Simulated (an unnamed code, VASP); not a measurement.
# InBAs2 (CuAu-ordered zincblende type (invented)) in two plane-wave programs

Wanted: the spread between two codes on one cell, functional and k mesh. The cell is generated by rule, not measured, and may not be a known phase. The cell is taken from a series of runs on this material, whose earlier steps may have relaxed, scaled, displaced or heated it; both programs get it as it stands.

Method: plane waves, with VASP 6.6.1 beside it; PBEsol, in the unnamed code.

## (1) The starting structure

Symmetry: P-4m2, No. 115, tetragonal system. The conventional cell has a = 3.838 Å, b = 3.838 Å, c = 5.427 Å, α = 90.00°, β = 90.00°, γ = 90.00°. Nearest to B lie 4 As at 2.35 Å. Nearest to In lie 4 As at 2.35 Å. Nearest to As lie 2 B at 2.35 Å and 2 In at 2.35 Å. Farther neighbours are not listed.

Structure file:

```cif
data_structure
_symmetry_space_group_name_H-M 'P 1'
_symmetry_Int_Tables_number 1
_cell_length_a 3.8375
_cell_length_b 3.8375
_cell_length_c 5.4271
_cell_angle_alpha 90.000
_cell_angle_beta 90.000
_cell_angle_gamma 90.000
_cell_volume 79.92
loop_
_atom_site_label
_atom_site_type_symbol
_atom_site_fract_x
_atom_site_fract_y
_atom_site_fract_z
_atom_site_occupancy
B1 B 0.00000 0.00000 0.00000 1
In2 In 0.50000 0.50000 0.50000 1
As3 As 0.00000 0.50000 0.25000 1
As4 As 0.50000 0.00000 0.75000 1
```

## (2) VASP: relaxation of cell and atoms, PBEsol, pair 1

The relaxed volume is the usual yardstick between codes: in a stiff, nearly cubic crystal its relative difference is about their pressure difference at one cell divided by the bulk modulus.

Lines of VASP's logs that name or quote its potential files are left out.

The input, INCAR:

```
SYSTEM = InBAs2
PREC = Accurate
ENCUT = 500
EDIFF = 1E-07
NELM = 120
ISMEAR = 0
SIGMA = 0.1
LREAL = .FALSE.
ALGO = Normal
GGA = PS
NBANDS = 19
LORBIT = 11
LWAVE = .FALSE.
LCHARG = .FALSE.
ISIF = 3
IBRION = 2
NSW = 80
EDIFFG = -0.005
LASPH = .TRUE.
GGA_COMPAT = .FALSE.
NELMIN = 4
KPAR = 2
```

The input, POSCAR:

```
InBAs2
1.0
    3.8375300000      0.0000000000      0.0000000000
    0.0000000000      3.8375300000      0.0000000000
    0.0000000000      0.0000000000      5.4270900000
B In As
1 1 2
Direct
    0.0000000000      0.0000000000      0.0000000000
    0.5000000000      0.5000000000      0.5000000000
    0.0000000000      0.5000000000      0.2500000000
    0.5000000000      0.0000000000      0.7500000000
```

The input, KPOINTS:

```
Automatic mesh
0
Gamma
6 6 4
0 0 0
```

The projector-augmented-wave data sets are B, In_d and As (PBE family, release 64).

Launch:

```console
$ mpirun -np 2 vasp_std
```

Numbers of over 12 decimals in the logs are rounded to 6 here.

Log:

```text
[banner, memory and clock lines left out]
running    2 mpi-ranks, on    1 nodes
 distrk:  each k-point on    1 cores,    2 groups
 distr:  one band on    1 cores,    1 groups

 POSCAR found type information on POSCAR B InAs
 POSCAR found :  3 types and       4 ions
|                                                                             |
|               ----> ADVICE to this user running VASP <----                  |
|                                                                             |
|     You enforced a specific xc type in the INCAR file but a different       |
|     [... a line on the potential file left out ...]
|     I HOPE YOU KNOW WHAT YOU ARE DOING!                                     |
|                                                                             |

 LDA part: xc-table for (Slater+PW92), standard interpolation
 POSCAR, INCAR and KPOINTS ok, starting setup
 FFT: planning ... GRIDC
 FFT: planning ... GRID_SOFT
 FFT: planning ... GRID
 WAVECAR not read
 entering main loop
       N       E                     dE             d eps       ncg     rms          rms(c)
DAV:   1     0.170073280393E+03    0.17007E+03   -0.11851E+04  1148   0.141E+03
DAV:   2    -0.192557144869E+01   -0.17200E+03   -0.16647E+03  1189   0.317E+02
DAV:   3    -0.176564508639E+02   -0.15731E+02   -0.15377E+02  1498   0.976E+01
DAV:   4    -0.181127952796E+02   -0.45634E+00   -0.45306E+00  1442   0.159E+01
DAV:   5    -0.181231776338E+02   -0.10382E-01   -0.10375E-01  1623   0.262E+00    0.810E+00
DAV:   6    -0.178031852228E+02    0.31999E+00   -0.37156E-01  1550   0.137E+01    0.448E+00
DAV:   7    -0.177067910628E+02    0.96394E-01   -0.29496E-01  1616   0.631E+00    0.619E-01
DAV:   8    -0.177063218828E+02    0.46918E-03   -0.28770E-02  1532   0.216E+00    0.672E-01
DAV:   9    -0.177063030403E+02    0.18842E-04   -0.16473E-03  1658   0.340E-01    0.522E-01
DAV:  10    -0.177064924771E+02   -0.18944E-03   -0.53821E-04  1294   0.186E-01    0.490E-02
DAV:  11    -0.177065035334E+02   -0.11056E-04   -0.72417E-05  1488   0.104E-01    0.362E-02
DAV:  12    -0.177065053886E+02   -0.18552E-05   -0.11583E-05  1446   0.247E-02    0.187E-02
DAV:  13    -0.177065066060E+02   -0.12174E-05   -0.25825E-06  1301   0.115E-02    0.516E-03
DAV:  14    -0.177065064404E+02    0.16563E-06   -0.23681E-07  1426   0.303E-03    0.158E-03
DAV:  15    -0.177065064582E+02   -0.17844E-07   -0.19137E-08   708   0.129E-03
   1 F= -.17706506E+02 E0= -.17706236E+02  d E =-.177065E+02
[... from here on, the cycles between the ionic steps are left out ...]
   2 F= -.18893799E+02 E0= -.18892880E+02  d E =-.118729E+01
   3 F= -.18968485E+02 E0= -.18967402E+02  d E =-.126198E+01
   4 F= -.19367040E+02 E0= -.19365990E+02  d E =-.398554E+00
   5 F= -.19386888E+02 E0= -.19385823E+02  d E =-.418402E+00
   6 F= -.19416916E+02 E0= -.19415779E+02  d E =-.300281E-01
   7 F= -.19430352E+02 E0= -.19429075E+02  d E =-.434644E-01
   8 F= -.19430377E+02 E0= -.19429108E+02  d E =-.434890E-01
   9 F= -.19430593E+02 E0= -.19429349E+02  d E =-.216103E-03
  10 F= -.19430895E+02 E0= -.19429641E+02  d E =-.518167E-03
  11 F= -.19430895E+02 E0= -.19429642E+02  d E =-.518088E-03
 curvature:  -0.37 expect dE=-0.220E-04 dE for cont linesearch -0.136E-07
 trial: gam= 0.04357 g(F)=  0.446E-04 g(S)=  0.147E-04 ort =-0.749E-05 (trialstep = 0.114E+01)
 search vector abs. value=  0.615E-04
 bond charge predicted
       N       E                     dE             d eps       ncg     rms          rms(c)
DAV:   1    -0.194309674149E+02   -0.72469E-04   -0.27658E-03  1334   0.629E-01    0.382E-02
DAV:   2    -0.194309388326E+02    0.28582E-04   -0.17706E-04  1667   0.207E-01    0.161E-02
DAV:   3    -0.194309332295E+02    0.56031E-05   -0.21671E-05  1581   0.799E-02    0.549E-03
DAV:   4    -0.194309334400E+02   -0.21045E-06   -0.17066E-06  1268   0.937E-03    0.384E-03
DAV:   5    -0.194309337301E+02   -0.29012E-06   -0.23829E-07  1115   0.424E-03    0.120E-03
DAV:   6    -0.194309338443E+02   -0.11424E-06   -0.34346E-08   618   0.182E-03    0.516E-04
DAV:   7    -0.194309338932E+02   -0.48827E-07   -0.92362E-09   597   0.108E-03
  12 F= -.19430934E+02 E0= -.19429670E+02  d E =-.390399E-04
 trial-energy change:   -0.000039  1 .order   -0.000039   -0.000067   -0.000010
 step:   1.3488(harm=  1.3488)  dis= 0.00154  next Energy=   -19.430935 (dE=-0.397E-04)
 reached required accuracy - stopping structural energy minimisation
```

Parts of OUTCAR (step 2):

```text
ion  position               nearest neighbor table
   1  0.000  0.000  0.000-   3 2.35   4 2.35   3 2.35   4 2.35
   2  0.500  0.500  0.500-   3 2.35   4 2.35   4 2.35   3 2.35
   3  0.000  0.500  0.250-   1 2.35   2 2.35   1 2.35   2 2.35
   4  0.500  0.000  0.750-   1 2.35   2 2.35   2 2.35   1 2.35

  LATTYP: Found a simple tetragonal cell.
 ALAT       =     3.8375300000
 C/A-ratio  =     1.4142143514

 Subroutine GETGRP returns: Found  8 space group operations
 (whereof  8 operations were pure point group operations)

The static configuration has the point symmetry D_2d.

 Found     30 irreducible k-points:

   k-points           NKPTS =     30   k-points in BZ     NKDIM =     30   number of bands    NBANDS=     19

   dimension x,y,z NGX =    28 NGY =   28 NGZ =   40
   dimension x,y,z NGXF=    56 NGYF=   56 NGZF=   80

   ENCUT  =  500.0 eV  36.75 Ry    6.06 a.u.   7.00  7.00  9.89*2*pi/ulx,y,z

   NELECT =      26.0000    total number of electrons

 k-points in reciprocal lattice and weights: Automatic mesh
   0.00000000  0.00000000  0.00000000       0.007
   0.16666667  0.00000000  0.00000000       0.028
   0.33333333  0.00000000  0.00000000       0.028
   0.50000000  0.00000000  0.00000000       0.014
   0.16666667  0.16666667  0.00000000       0.028
   0.33333333  0.16666667  0.00000000       0.056
   0.50000000  0.16666667  0.00000000       0.028
   0.33333333  0.33333333  0.00000000       0.028
   0.50000000  0.33333333  0.00000000       0.028
[...]
0.50000000  0.33333333  0.50000000       0.028
   0.50000000  0.50000000  0.50000000       0.007

 average (electrostatic) potential at core
       1 -28.5219       2 -95.6017       3 -48.9721       4 -48.9721

 E-fermi :   5.9108

 k-point     1 :       0.0000    0.0000    0.0000
  band No.  band energies     occupation
    ...
      8      -2.0310      2.00000
      9       1.8299      2.00000
     10       1.8299      2.00000
     11       4.6803      2.00000
     12       5.7896      1.91358
     13       5.9763      0.35462
     14       5.9763      0.35462
     15       6.3423      0.00000
     16       7.5279      0.00000
     17       8.9248      0.00000
    ...

 k-point     2 :       0.1667    0.0000    0.0000
  band No.  band energies     occupation
    ...
      9       0.8073      2.00000
     10       2.0079      2.00000
     11       3.7105      2.00000
     12       4.5698      2.00000
     13       5.8604      1.52380
     14       6.1938      0.00006
     15       7.4286      0.00000
     16       8.4257      0.00000
     17       8.9625      0.00000
     18       9.1705      0.00000
    ...

 k-point     3 :       0.3333    0.0000    0.0000
  band No.  band energies     occupation
    ...
      9       0.1508      2.00000
     10       1.5338      2.00000
     11       2.4432      2.00000
     12       2.9763      2.00000
     13       5.4993      2.00000
     14       6.5932      0.00000
     15       8.5283      0.00000
     16       9.5660      0.00000
     17       9.8394      0.00000
     18      10.0258      0.00000
    ...

  Total       -0.0073752     -0.0073752     -0.0010081      0.0000000      0.0000000      0.0000000
  in kB       -0.1469056     -0.1469056     -0.0200798      0.0000000      0.0000000      0.0000000
  external PRESSURE =      -0.1046304 kB  Pullay stress =       0.0000000 kB

  energy-cutoff  :      500.00
  volume of cell :       80.44
      direct lattice vectors                 reciprocal lattice vectors
     3.740098967  0.000000000  0.000000000     0.267372604  0.000000000  0.000000000
     0.000000000  3.740098967  0.000000000     0.000000000  0.267372604 -0.000000000
     0.000000000  0.000000000  5.750153822     0.000000000 -0.000000000  0.173908391

 POSITION                                       TOTAL-FORCE (eV/Angst)
 -----------------------------------------------------------------------------------
      0.00000      0.00000      0.00000        -0.000000      0.000000      0.000000
      1.87005      1.87005      2.87508         0.000000     -0.000000      0.000000
      0.00000      1.87005      1.10758        -0.000000     -0.000000     -0.002641
      1.87005      0.00000      4.64257        -0.000000      0.000000      0.002641
 -----------------------------------------------------------------------------------
    total drift:                                0.000000      0.000000      0.000000

  FREE ENERGIE OF THE ION-ELECTRON SYSTEM (eV)
  ---------------------------------------------------
  free  energy   TOTEN  =       -19.4309338932 eV

  energy  without entropy=      -19.4284055096  energy(sigma->0) =      -19.42966970

 reached required accuracy - stopping structural energy minimisation

 total charge
# of ion       s       p       d       tot
------------------------------------------
    1        0.648   0.967   0.000   1.615
    2        0.860   0.832   9.892  11.584
    3        1.206   1.578   0.045   2.829
    4        1.206   1.578   0.045   2.829
--------------------------------------------------
tot          3.921   4.955   9.981  18.857

[... 3 further parts left out ...]
```

CONTCAR:

```
InBAs2
   1.00000000000000
     3.7400989666329472    0.0000000000000000    0.0000000000000000
     0.0000000000000000    3.7400989666329472    0.0000000000000000
     0.0000000000000000    0.0000000000000000    5.7501538222190733
  B               In              As
     1     1     2
Direct
     0.0000000000000000    0.0000000000000000    0.0000000000000000
     0.5000000000000000    0.5000000000000000    0.5000000000000000
     0.0000000000000000    0.5000000000000000    0.1926179901325010
     0.5000000000000000    0.0000000000000000    0.8073820098674989
```

## (3) the unnamed code: relaxation of cell and atoms, PBEsol, pair 1

The unnamed code runs on its default PAW (the set named soft_2) files.

The same cell, functional, mesh and smearing now go to the unnamed code, which takes its cutoff from its data sets.

The input, input.yaml:

```yaml
crystal:
  lattice:
    - [3.83753, 0.0, 0.0]
    - [0.0, 3.83753, 0.0]
    - [0.0, 0.0, 5.42709]
  atoms:
    - { symbol: B, position: [0.0, 0.0, 0.0] }
    - { symbol: In, position: [0.5, 0.5, 0.5] }
    - { symbol: As, position: [0.0, 0.5, 0.25] }
    - { symbol: As, position: [0.5, 0.0, 0.75] }
kpoints:
  mp_grid: { grid: [6, 6, 4] }
hamiltonian:
  xc: pbesol
scf:
  occupations: { method: gaussian, width: 0.1 }
output:
  forces: true
  stress: true
  eigenvalues: true
relax:
  adjacent_minimum: "off"
  f_tol: 0.05
  max_steps: 80
  cell: { stress_tol: 0.5 }
```

Launch:

```console
$ dft run input.yaml --threads 2 --pin off --max-ram 5120MiB --backend cpu --events-out ev --progress --plain --runs-dir out
```

Log:

```text
The last accepted step is kept in <dir> (removed where the run ends without a failure and the disk answers)
Engine: dft, x86_64-unknown-linux-gnu
Pseudopotentials: kind: paw
Pseudopotential: B, paw, valence charge 3, recommended cutoff 420 eV (normal), B.paw
Pseudopotential: In, paw, valence charge 13, recommended cutoff 420 eV (normal), In.paw
Pseudopotential: As, paw, valence charge 15, recommended cutoff 420 eV (normal), As.paw
Functional definition: PBEsol
  exchange = pbesol_x
  correlation = pbesol_c
Crystal: 4 atoms, lattice volume = 79.923 Å³
Basis set: ecut = 420 eV, 1539 PW (Γ), exchange–correlation on 54×54×80 points (8 copies of the dense FFT grid, shifted against one another)
Bands: 28, of which v1, the nominal top of the filled ones, is band 23 counted from 1 (22 counted from 0)
Symmetry: 8 space group operations
Space group: P-4m2 (ITA 115), of the structure as read, at distance tolerance 4.3e-5 Å
k-points: 30 of 144 (time reversal used)
Non-local potential: B, projectors of the file, l = 0: 2, l = 1: 2, l = 2: 1
Non-local potential: In, projectors of the file, l = 0: 2, l = 1: 2, l = 2: 2, l = 3: 2
Non-local potential: As, projectors of the file, l = 0: 2, l = 1: 2, l = 2: 3, l = 3: 1
PAW form: soft (Blöchl's): semilocal exchange-correlation on the pseudo side does not see the compensation charge
PAW frozen core: B, regenerated for the run's functional, and the local potential with it (the file was generated under x = pbe(κ = 0.804, μ = 0.219515), c = pbe(β = 0.066725))
PAW frozen core: In, regenerated for the run's functional, and the local potential with it (the file was generated under x = pbe(κ = 0.804, μ = 0.219515), c = pbe(β = 0.066725))
PAW frozen core: As, regenerated for the run's functional, and the local potential with it (the file was generated under x = pbe(κ = 0.804, μ = 0.219515), c = pbe(β = 0.066725))
PAW one-centre angular grid: B, 110 points (default); XC on 64 Gauss nodes
PAW one-centre angular grid: In, 590 points (default); XC on 64 Gauss nodes
PAW one-centre angular grid: As, 590 points (default); XC on 64 Gauss nodes
Initial density: superposition of atomic densities (neutral atoms: chi_scale 0, normalization atom), corrected by the library's trained network
Initial wavefunctions: pseudopotential atomic-orbital guess
Functional: x = pbesol(κ = 0.804, μ = 0.123457), c = pbesol(β = 0.046)
SCF iter   1: F=—  HF=-15301.604048 eV  |F-HF|=—  |Δ(HF+E_count)|=         —  Δρ=4.35e-3  dr2=2.95e-2  ethr=1.77e-3  ⟨swp⟩=5.9  Hψ=3704  notcnv=0
preconditioner: auto → Resta (q_TF=auto, 2.488 Å⁻¹)  ε∞=3.8  [insulator: Δε(μ)=0.227 eV  Ē_g=12.761 eV  σ=0.100 eV  W_gap=0.89  n_scr=20 (ndim 8)  ℏωp=21.2 eV  f_vac=0.026  D(μ)=0.09/eV (n_scr^D=0)  ε∞_Penn≈3.8]
SCF iter   2: F=—  HF=-15301.595642 eV  |F-HF|=—  |Δ(HF+E_count)|=   8.41e-3  Δρ=1.52e-3  dr2=2.81e-3  ethr=6.41e-5  ⟨swp⟩=1.1  Hψ=1083  notcnv=0  defer=1
SCF iter   3: F=—  HF=-15301.594973 eV  |F-HF|=—  |Δ(HF+E_count)|=   6.68e-4  Δρ=4.84e-4  dr2=2.96e-4  ethr=6.12e-6  ⟨swp⟩=3.0  Hψ=1504  notcnv=0  defer=1
SCF iter   4: F=—  HF=-15301.594972 eV  |F-HF|=—  |Δ(HF+E_count)|=   1.03e-6  Δρ=1.75e-4  dr2=4.26e-5  ethr=6.44e-7  ⟨swp⟩=2.0  Hψ=1499  notcnv=0  defer=1
SCF iter   5: F=—  HF=-15301.594969 eV  |F-HF|=—  |Δ(HF+E_count)|=   3.37e-6  Δρ=7.45e-5  dr2=5.45e-6  ethr=9.25e-8  ⟨swp⟩=2.0  Hψ=1502  notcnv=0  defer=1
SCF iter   6: F=—  HF=-15301.594974 eV  |F-HF|=—  |Δ(HF+E_count)|=   4.66e-6  Δρ=1.93e-5  dr2=2.50e-7  ethr=1.19e-8  ⟨swp⟩=2.0  Hψ=1042  notcnv=0  defer=1
SCF iter   7: F=-15301.594974 eV  HF=-15301.594974 eV  |F-HF|=1.18e-8  |Δ(HF+E_count)|=   2.72e-7  Δρ=5.08e-6  dr2=1.79e-8  ethr=2.17e-10  ⟨swp⟩=8.4  Hψ=3490  notcnv=0
SCF 1 converged in 7 iterations: F = -15301.594974 eV  dr2 = 1.79e-8
  greatest PAW one-centre occupation: 0.999 electrons in one spin orbital (limit 2), on the As atom at site 2 (counted from 0), in its partial waves of l = 2
relax step   1: F+E_penalty+E_count = -15301.59497401 eV  Δ(F+E_penalty+E_count) = +0.000e0 eV  max|allowed force component| = 5.317e0 eV/Å  Δτ_max = 0.0000 Å  P = +9.241 GPa  Ω = 79.923 Å³  (7 SCF iters, dr2 threshold 1.00e-7 eV, accepted)
[...]
relax step   2: F+E_penalty+E_count = -15303.01076708 eV  Δ(F+E_penalty+E_count) = -1.416e0 eV  max|allowed force component| = 1.818e0 eV/Å  Δτ_max = 0.1950 Å  P = +1.131 GPa  Ω = 81.293 Å³  energy of the carried Pulay correction = -4.431e-4 eV  (7 SCF iters, dr2 threshold 4.00e-7 eV, accepted)
[...]
relax step   3: F+E_penalty+E_count = -15303.31504818 eV  Δ(F+E_penalty+E_count) = -3.043e-1 eV  max|allowed force component| = 2.274e-1 eV/Å  Δτ_max = 0.1322 Å  P = +0.147 GPa  Ω = 79.988 Å³  energy of the carried Pulay correction = -2.117e-5 eV  (7 SCF iters, dr2 threshold 4.00e-7 eV, accepted)
[...]
relax step   4: F+E_penalty+E_count = -15303.31924704 eV  Δ(F+E_penalty+E_count) = -4.199e-3 eV  max|allowed force component| = 2.838e-2 eV/Å  Δτ_max = 0.0128 Å  P = -0.175 GPa  Ω = 80.348 Å³  energy of the carried Pulay correction = -1.383e-4 eV  (4 SCF iters, dr2 threshold 4.00e-7 eV, accepted)
[...]
relax step   5: F+E_penalty+E_count = -15303.31993363 eV  Δ(F+E_penalty+E_count) = -6.866e-4 eV  max|allowed force component| = 2.845e-2 eV/Å  Δτ_max = 0.0000 Å  P = -0.168 GPa  Ω = 80.348 Å³  stress off target by 3.09e-1 GPa  SCF on the basis re-selected at this cell (its energy is not comparable with the rows above)  (4 SCF iters)
basis re-selected at this cell: Δ(F+E_penalty+E_count) = -6.866e-4 eV, ΔP = +0.007 GPa vs the last step (what re-selecting the basis moved, of the pressure what is left beyond the Pulay correction that the steps carried, after the strain that the cell walked since its last selection, with what the two solves' SCF thresholds leave and, on support functions, any second-order correction that the steps lacked; it is no m [...]
SCF converged after 4 iterations
Free energy (F): -15303.319934 eV
Harris-Foulkes:  -15303.319934 eV  (|F-HF|=4.84e-9)
Internal energy: -15303.317484 eV  (E = F + TS)
E sigma→0 (E₀):  -15303.318709 eV
Entropy (-TS):   -0.002449 eV (-0.612 meV/atom)
Fermi energy:    9.900408 eV
--- Per-component energies (eV) ---
  E_band       = -514.528188
  E_kinetic    = 495.793285
  E_local      = -4863.992618  (includes V_loc(G=0)·N_el)
  E_nonlocal   = -955.592016
  E_hartree    = 2475.334476
  E_xc         = -401.873604
  E_vxc        = -295.412368  (∫ρ·V_xc dr)
  E_paw        = -7746.991346  (= ΣΔE_a)
  E_vpaw       = 154.005872  (= ΣTr[D̂ρ^β])
  E_aug_tail   = 0.000038  (compensation charges beyond the density's cutoff)
  E_ewald      = -4308.179170
  E_core_change = 2.183471  (= ΣΔE_core)
  E_smearing   = -0.002449  (= −TS)
  E_closure    = 0.000000  (closes the sum)
  Σ components = -15303.319934   (vs F -15303.319934, Δ=0.00e0)
--- Forces (eV/Å), atoms counted from 1 ---
  atom   1  B     -0.00000000    -0.00000000    -0.00000000
  atom   2  In     0.00000000    -0.00000000    -0.00000000
  atom   3  As    -0.00000000     0.00000000     0.02844747
  atom   4  As     0.00000000    -0.00000000    -0.02844747
  max |Σ_I F_I| component: 2.22e-16 eV/Å
--- Stress (GPa, compression-positive) ---
       -0.308953      -0.000000       0.000000
       -0.000000      -0.308953       0.000000
        0.000000       0.000000       0.112692
  P = ⅓ Tr σ = -0.1684 GPa (-1.684 kbar)
--- Band table (eV; the first three rows and the last of 30) ---
  k-point 0: bands = [... 19 lower, 5.7988, 8.6786, 9.7761, 9.9656, 9.9656, 10.3363, 11.5133, 12.9409, ... 1 higher]
  k-point 1: bands = [... 19 lower, 5.9230, 7.1072, 9.3843, 9.3843, 10.1999, 10.6209, 12.2500, 13.6291, ... 1 higher]
  k-point 2: bands = [... 19 lower, 6.0692, 6.0692, 8.9120, 8.9120, 10.2338, 10.8097, 13.0483, 14.0843, ... 1 higher]
  k-point 29: bands = [... 19 lower, 5.0672, 5.3087, 5.4669, 5.4669, 13.2934, 13.2934, 13.9156, 13.9939, ... 1 higher]
--- Relaxed structure (4 steps of the walk, 4 accepted, 1 SCFs on fresh bases) ---
  F+E_penalty+E_count = -15303.31993363 eV   max|allowed force component| = 2.845e-2 eV/Å   (the final SCF, on the basis selected at the relaxed cell)
  cell:  # Å, volume = 80.3480 Å³
    - [3.744580, 0, -1.3688229444924899e-17]
    - [0, 3.744580, 0]
    - [-1.9358090526525517e-17, 0, 5.730186]
  atoms:
    - { symbol: B, position: [0, 0, 0] }
    - { symbol: In, position: [0.500000, 0.500000, 0.5] }
    - { symbol: As, position: [2.2738403722706675e-18, 0.500000, 0.192071] }
    - { symbol: As, position: [0.500000, 0, 0.807929] }
```

The job ended after 16 s (2 threads of Intel Xeon Platinum 8259CL at 2.50GHz (Skylake/Cascade Lake), shared host; peak memory 0.44 GiB).

[end of part 1 of 2]

[Lines on the potential files, build, host, timing and source positions are cut from VASP's logs without a mark.]

[Logs are printed without paths, hosts, clocks, repeated set-up lines and the standing remarks that a program may print on its own settings, such as how far it seeks lower states.]

[Hosts, paths, dates, database ids (printed as entryN), source tags and the programs' standing remarks are cut or masked in the printed files.]

[VASP runs that did not converge can be left out without a line of their own.]
